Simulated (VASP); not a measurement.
A VASP calculation is set up with these files.

**POSCAR**
```
K2S
1
    0.0000000000     3.6674286020     3.6674286020
    3.6674286020     0.0000000000     3.6674286020
    3.6674286020     3.6674286020    -0.0000000000
K S
2 1
Direct
  0.2500000000   0.2500000000   0.2500000000
  0.7500000000   0.7500000000   0.7500000000
  0.0000000000   0.0000000000   0.0000000000
```

### INCAR
```
# general
SYSTEM  = K2S
PREC    = Accurate
ENCUT   = 400
LREAL   = .False.
LASPH   = .True.

# electronic loop
EDIFF   = 1E-6
NELM    = 100
ALGO    = Normal
LMIXTAU = .True.

# smearing
ISMEAR  = 0
SIGMA   = 0.05

# functional
METAGGA = R2SCAN

# ions
IBRION  = 2
NSW     = 60
ISIF    = 3
EDIFFG  = -0.02

# output
LWAVE   = .False.
LCHARG  = .False.
```

### KPOINTS
```
K-points
0
G
  5 5 5
```

POTCAR, in this order: K_sv S (PBE.64 set). Program: vasp_std.

### Question
Translate this r2SCAN calculation to the unnamed code.

### Answer
One equivalent input (not run):
Unnamed-code input:
```yaml
crystal:
  lattice:
    - [0.0000000, 3.6674286, 3.6674286]
    - [3.6674286, 0.0000000, 3.6674286]
    - [3.6674286, 3.6674286, 0.0000000]
  atoms:
    - { symbol: K, position: [0.2500000, 0.2500000, 0.2500000] }
    - { symbol: K, position: [0.7500000, 0.7500000, 0.7500000] }
    - { symbol: S, position: [0.0000000, 0.0000000, 0.0000000] }
kpoints:
  mp_grid: { grid: [5, 5, 5] }
hamiltonian:
  xc: r2scan
  pseudopotentials: { kind: paw }
scf:
  occupations: { method: gaussian, width: 0.05 }
  max_iter: 100
relax:
  max_steps: 60
  f_tol: 0.02
  cell: {}
output: { forces: true, stress: true, eigenvalues: true }
```
Limits of the translation: each code has its own PAW files, so the cut-off isn't converted (ENCUT is set for VASP's; basis.ecutwfc is left out, and the unnamed code then takes the one that its files recommend); the unnamed code stops its SCF on the density residual and VASP on the energy change (EDIFF).

The compound is K2S in the antifluorite structure. This run relaxes it. Symmetry was kept, so distortions that lower it aren't found. The start is the result of an earlier pass.
